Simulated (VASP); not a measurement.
# MgGeSe2 (alpha-NaFeO2 type (invented)) (R-3m) in VASP: notebook

Runs on MgGeSe2 (alpha-NaFeO2 type (invented)). Level: PBEsol. Tasks: single point, relaxation of the atoms.

Everything below comes from runs of VASP 6.6.1. Logs are shortened: lines on timing, memory, paths and dates and some standing lists are left out, and cuts for length are marked.

## (1) The cell of the first run

Symmetry: R-3m, No. 166, trigonal system. Conventional cell: a = 3.946 Å, b = 3.946 Å, c = 19.200 Å, α = 90.00°, β = 90.00°, γ = 120.00°. Mg (site symmetry -3m) has 6 Se at 2.76 Å within 3.6 Å. Ge (site symmetry -3m) has 6 Se at 2.81 Å within 3.7 Å. Se (site symmetry 3m) has 3 Mg at 2.76 Å and 3 Ge at 2.81 Å within 3.6 Å.

## (2) Single point, PBEsol (strain hydro of +0.005, then relaxed in part)

INCAR reads:

```
SYSTEM = MgGeSe2
PREC = Accurate ; ENCUT = 520
EDIFF = 1E-7 ; ISMEAR = 0
SIGMA = 0.01 ; LREAL = .False.
LASPH = .True. ; NELM = 100
ALGO = Normal ; ISIF = 2
LWAVE = .False. ; LCHARG = .False.
GGA = PS ; NBANDS = 22
```

KPOINTS reads:

```
regular mesh
0
Gamma
  6 6 6
  0 0 0
```

POSCAR reads:

```
MgGeSe2
1.0
    1.9728460749      1.1390233832      6.3998972474
   -1.9728460749      1.1390233832      6.3998972474
    0.0000000000     -2.2780462541      6.3998973386
Mg Ge Se
1 1 2
Direct
    1.0000000000      0.0000000000      0.0000000000
    0.5000000000      0.5000000000      0.5000000000
    0.2526289416      0.2526289416      0.2526289416
    0.7473710584      0.7473710584      0.7473710584
```

Potentials or basis: VASP PAW PBE potentials, release 64 (Mg, Ge_d, Se).

The run is started by

```bash
cat potpaw_PBE.64/Mg/POTCAR potpaw_PBE.64/Ge_d/POTCAR potpaw_PBE.64/Se/POTCAR > POTCAR
mpirun -np 1 vasp_std > vasp.out
```

OUTCAR:

```text
SYSTEM = MgGeSe2
   PREC = Accurate
   ENCUT = 520
   EDIFF = 1E-7
   ISMEAR = 0
   LREAL = .False.
   LASPH = .True.
   NELM = 100
   ISIF = 2
   GGA = PS

 ion  position               nearest neighbor table
   1  0.000  0.000  0.000-   4 2.76   4 2.76   3 2.76   3 2.76   4 2.76   3 2.76
   2  0.500  0.500  0.500-   3 2.81   3 2.81   4 2.81   4 2.81   3 2.81   4 2.81
   3  0.253  0.253  0.253-   1 2.76   1 2.76   1 2.76   2 2.81   2 2.81   2 2.81
   4  0.747  0.747  0.747-   1 2.76   1 2.76   1 2.76   2 2.81   2 2.81   2 2.81

  LATTYP: Found a trigonal (rhomboedric) cell.
 ALAT       =     6.7932452245
 COS(alpha) =     0.8313206901

  Lattice vectors:

 A1 = (   1.9728460749,   1.1390233832,   6.3998972474)
 A2 = (  -1.9728460749,   1.1390233832,   6.3998972474)
 A3 = (   0.0000000000,  -2.2780462541,   6.3998973386)

Analysis of symmetry for initial positions (statically):
=====================================================================
 Subroutine PRICEL returns:
 Original cell was already a primitive cell.

 Routine SETGRP: Setting up the symmetry group for a
 trigonal (rhombohedral) supercell.

 Subroutine GETGRP returns: Found 12 space group operations
 (whereof 12 operations were pure point group operations)
 out of a pool of 12 trial point group operations.

The static configuration has the point symmetry D_3d.

Analysis of symmetry for dynamics (positions and initial velocities):
=====================================================================
 Subroutine PRICEL returns:
 Original cell was already a primitive cell.

 Routine SETGRP: Setting up the symmetry group for a
 trigonal (rhombohedral) supercell.

 Subroutine GETGRP returns: Found 12 space group operations
 (whereof 12 operations were pure point group operations)
 out of a pool of 12 trial point group operations.

The dynamic configuration has the point symmetry D_3d.

 Subroutine INISYM returns: Found 12 space group operations
 (whereof 12 operations are pure point group operations),
 and found     1 'primitive' translations

----------------------------------------------------------------------------------------

                                     Primitive cell

  volume of cell :      86.2879

  direct lattice vectors                    reciprocal lattice vectors
     1.972846075  1.139023383  6.399897247     0.253440958  0.146324207  0.052084165
    -1.972846075  1.139023383  6.399897247    -0.253440958  0.146324207  0.052084165
     0.000000000 -2.278046254  6.399897339     0.000000000 -0.292648410  0.052084177

  length of vectors
     6.793245224  6.793245224  6.793245225     0.297247125  0.297247125  0.297247125

  position of ions in fractional coordinates (direct lattice)
     0.000000000  0.000000000  0.000000000
     0.500000000  0.500000000  0.500000000
     0.252628942  0.252628942  0.252628942
     0.747371058  0.747371058  0.747371058

  ion indices of the primitive-cell ions
   primitive index   ion index
                 1           1
                 2           2
                 3           3
                 4           4

----------------------------------------------------------------------------------------

 KPOINTS: regular mesh

Automatic generation of k-mesh.
 Grid dimensions read from file:
 generate k-points for:    6    6    6

 Generating k-lattice:

  Cartesian coordinates                     Fractional coordinates (reciprocal lattice)
     0.042240160  0.024387368  0.008680694     0.166666667 -0.000000000  0.000000000
    -0.042240160  0.024387368  0.008680694    -0.000000000  0.166666667  0.000000000
     0.000000000 -0.048774735  0.008680696     0.000000000  0.000000000  0.166666667

  Length of vectors
     0.049541187  0.049541187  0.049541187

  Shift w.r.t. Gamma in fractional coordinates (k-lattice)
     0.000000000  0.000000000  0.000000000

 Subroutine IBZKPT returns following result:
 ===========================================

 Found     32 irreducible k-points:

 Following reciprocal coordinates:
            Coordinates               Weight
  0.000000  0.000000  0.000000      1.000000
  0.166667  0.000000 -0.000000      6.000000
  0.333333  0.000000 -0.000000      6.000000
  0.500000  0.000000 -0.000000      3.000000
  0.166667  0.166667 -0.000000      6.000000
  0.333333  0.166667 -0.000000     12.000000
[... 16 lines left out ...]
  0.500000  0.500000  0.166667      6.000000
 -0.333333  0.500000  0.166667     12.000000
 [... further k-points ...]
   k-points           NKPTS =     32   k-points in BZ     NKDIM =     32   number of bands    NBANDS=     22
   number of dos      NEDOS =    301   number of ions     NIONS =      4
   total plane-waves  NPLWV = 157464
   dimension x,y,z NGX =    54 NGY =   54 NGZ =   54
   dimension x,y,z NGXF=   108 NGYF=  108 NGZF=  108
   ions per type =               1   1   2
   NGX,Y,Z   is equivalent  to a cutoff of  13.22, 13.22, 13.22 a.u.
   NGXF,Y,Z  is equivalent  to a cutoff of  26.43, 26.43, 26.43 a.u.
 SYSTEM =  MgGeSe2
   PREC   = accura    normal or accurate (medium, high low for compatibility)
   ISTART =      0    job   : 0-new  1-cont  2-samecut
   ICHARG =      2    charge: 1-file 2-atom 10-const
   ISPIN  =      1    spin polarized calculation?
   LNONCOLLINEAR =      F non collinear calculations
   LSORBIT =      F    spin-orbit coupling
   LASPH  =      T    aspherical Exc in radial PAW
   ENCUT  =  520.0 eV  38.22 Ry    6.18 a.u.  12.63 12.63 12.63*2*pi/ulx,y,z
   NELM   =    100;   NELMIN=  2; NELMDL= -5     # of ELM steps
   EDIFF  = 0.1E-06   stopping-criterion for ELM
   LREAL  =      F    real-space projection
   EDIFFG = 0.1E-05   stopping-criterion for IOM
   NSW    =      0    number of steps for IOM
   IBRION =     -1    ionic relax: 0-MD 1-quasi-New 2-CG
   NFREE  =      0    steps in history (QN), initial steepest desc. (CG)
   ISIF   =      2    stress and relaxation
   ISYM   =      2    0-nonsym 1-usesym 2-fastsym
   POTIM  = 0.5000    time-step for ionic-motion
   TEBEG  =    0.0;   TEEND  =   0.0 temperature during run
   PSTRESS=    0.0 pullay stress
   NELECT =      28.0000    total number of electrons
   NUPDOWN=      -1.0000    fix difference up-down
   EMIN   =  10.00;   EMAX   =-10.00  energy-range for DOS
   EFERMI =   0.00;   METHOD = LEGACY
   ISMEAR =     0;   SIGMA  =   0.01  broadening in eV -4-tet -1-fermi 0-gaus
   EFERMI_NEDOS =   21; number of points for ismear=-14 and -15
   IALGO  =     38    algorithm
   IMIX   =      4    mixing-type and parameters
     AMIX     =   0.40;   BMIX     =  1.00
     AMIX_MAG =   1.60;   BMIX_MAG =  1.00
  volume/ion in A,a.u.               =      21.57       145.57
  Fermi-wavevector in a.u.,A,eV,Ry     =   1.124978  2.125901 17.219211  1.265576
  Thomas-Fermi vector in A             =   2.261653
   LORBIT       =      0    0 simple, 1 ext, 2 COOP (PROOUT), +10 PAW based schemes
   GGA     = PS    functional components
   LHFCALC =     F    Hartree Fock is set to
   AEXX    =    0.0000 exact exchange contribution
   IVDW    =     0    specifies the selected vdW correction
   LEPSILON=     F    determine dielectric tensor
   LRPA    =     F    only Hartree local field effects (RPA)
 non-spin polarized calculation
 Gauss-broadening in eV      SIGMA  =   0.01
  energy-cutoff  :      520.00
  volume of cell :       86.29
 maximum number of plane-waves:      2358
 NGX is ok and might be reduce to    54
   NGX = 25   NGY = 25   NGZ = 25

 number of electron      27.9999995 magnetization

 Free energy of the ion-electron system (eV)
  ---------------------------------------------------
  ext. energy  EPLUGINS =         0.00000000
  ---------------------------------------------------
  free energy    TOTEN  =       -17.18394337 eV

  energy without entropy =      -17.18394337  energy(sigma->0) =      -17.18394337

 E-fermi :   4.4015     XC(G=0):  -9.9058

 val. band max:        4.3575246525   @ k =   0.5000   0.5000   0.5000
 cond. band min:       5.0986357715   @ k =   0.5000   0.0000  -0.0000
 fundamental gap:      0.7411111190
 Fermi energy:         4.4015210777

 k-point     1 :       0.0000    0.0000    0.0000
  band No.  band energies     occupation
      1     -20.5006      2.00000
      2     -20.5006      2.00000
      3     -20.4998      2.00000
      4     -20.4946      2.00000
      5     -20.4946      2.00000
      6      -9.8922      2.00000
[... 14 lines left out ...]
     21      10.7083      0.00000
     22      11.0504      0.00000

 k-point     2 :       0.1667    0.0000   -0.0000
  band No.  band energies     occupation
      1     -20.5020      2.00000
      2     -20.5004      2.00000
      3     -20.4990      2.00000
      4     -20.4947      2.00000
      5     -20.4935      2.00000
      6      -9.6600      2.00000
[... 14 lines left out ...]
     21      10.9352      0.00000
     22      11.0100      0.00000

 k-point     3 :       0.3333    0.0000   -0.0000
  band No.  band energies     occupation
      1     -20.5048      2.00000
      2     -20.5003      2.00000
      3     -20.4981      2.00000
      4     -20.4943      2.00000
      5     -20.4908      2.00000
      6      -9.0574      2.00000
[... 14 lines left out ...]
     21      11.2593      0.00000
     22      11.7661      0.00000

 k-point     4 :       0.5000    0.0000   -0.0000
  band No.  band energies     occupation
      1     -20.5063      2.00000
      2     -20.5004      2.00000
      3     -20.4981      2.00000
      4     -20.4936      2.00000
      5     -20.4894      2.00000
      6      -8.4535      2.00000
[... 14 lines left out ...]
     21      11.3583      0.00000
     22      11.4550      0.00000

 k-point     5 :       0.1667    0.1667   -0.0000
  band No.  band energies     occupation
      1     -20.5020      2.00000
      2     -20.5004      2.00000
      3     -20.4990      2.00000
      4     -20.4947      2.00000
      5     -20.4935      2.00000
      6      -9.6410      2.00000
[... 417 lines left out ...]
 k-point    22 :      -0.1667    0.3333    0.1667
  band No.  band energies     occupation
      1     -20.5051      2.00000
      2     -20.5013      2.00000
      3     -20.4972      2.00000
      4     -20.4938      2.00000
      5     -20.4904      2.00000
      6      -8.6573      2.00000
[... 14 lines left out ...]
     21      12.2234      0.00000
     22      13.1052      0.00000

 k-point    23 :       0.5000    0.5000    0.1667
  band No.  band energies     occupation
      1     -20.5049      2.00000
      2     -20.5003      2.00000
      3     -20.4981      2.00000
      4     -20.4943      2.00000
      5     -20.4908      2.00000
      6      -8.8756      2.00000
[... 14 lines left out ...]
     21      11.9395      0.00000
     22      12.1718      0.00000

 k-point    24 :      -0.3333    0.5000    0.1667
  band No.  band energies     occupation
      1     -20.5051      2.00000
      2     -20.5013      2.00000
      3     -20.4972      2.00000
      4     -20.4938      2.00000
      5     -20.4904      2.00000
      6      -8.5229      2.00000
[... 14 lines left out ...]
     21      11.6779      0.00000
     22      11.8609      0.00000

 [... further k-points ...]
[... 5 lines left out ...]
  --------------------------------------------------------------------------------------
  -------------------------------------------------------------------------------------
  Total       -0.5002698     -0.5002698     -0.5155236      0.0000000     -0.0000000      0.0000000
  in kB       -9.2889124     -9.2889124     -9.5721411      0.0000000     -0.0000000      0.0000000
  external PRESSURE =      -9.3833220 kB  Pullay stress =       0.0000000 kB

 VOLUME and BASIS-vectors are now :
 -----------------------------------------------------------------------------
  energy-cutoff  :      520.00
  volume of cell :       86.29
      direct lattice vectors                 reciprocal lattice vectors
     1.972846075  1.139023383  6.399897247     0.253440958  0.146324207  0.052084165
    -1.972846075  1.139023383  6.399897247    -0.253440958  0.146324207  0.052084165
     0.000000000 -2.278046254  6.399897339     0.000000000 -0.292648410  0.052084177

 POSITION                                       TOTAL-FORCE (eV/Angst)
 -----------------------------------------------------------------------------------
      0.00000      0.00000      0.00000         0.000000     -0.000000     -0.000000
      0.00000      0.00000      9.59985        -0.000000     -0.000000     -0.000000
      0.00000      0.00000      4.85040         0.000000      0.000000      0.011819
      0.00000      0.00000     14.34929         0.000000     -0.000000     -0.011819
 -----------------------------------------------------------------------------------
    total drift:                               -0.000000     -0.000000      0.000000

  FREE ENERGIE OF THE ION-ELECTRON SYSTEM (eV)
  ---------------------------------------------------
  free  energy   TOTEN  =       -17.1839433654 eV

  energy  without entropy=      -17.1839433654  energy(sigma->0) =      -17.18394337
```

It took 3.3 min on 1 thread of Intel Xeon Platinum 8375C at 2.90GHz (Ice Lake), shared host; peak memory 0.41 GiB.

Results:

```yaml
Free_energy: -17.1839 eV
Pressure: -0.9 GPa
Largest_force: 0.012 eV/Å
Band_gap_on_the_k_mesh: 0.74 eV (least direct gap 0.94 eV)
```

Forces on the atoms (eV/Å):
```
Mg   0.000  0.000  0.000
Ge   0.000  0.000  0.000
Se   0.000  0.000  0.012
Se   0.000  0.000 -0.012
```

Caveat: the cell differs from its parent crystal (strain hydro of +0.005, then relaxed in part); semilocal functionals underestimate gaps, and a narrow one can read as zero; the PAW data sets were made with another functional, which shifts forces and pressure a little. A k mesh can miss the band edges.

[end of part 1 of 2]
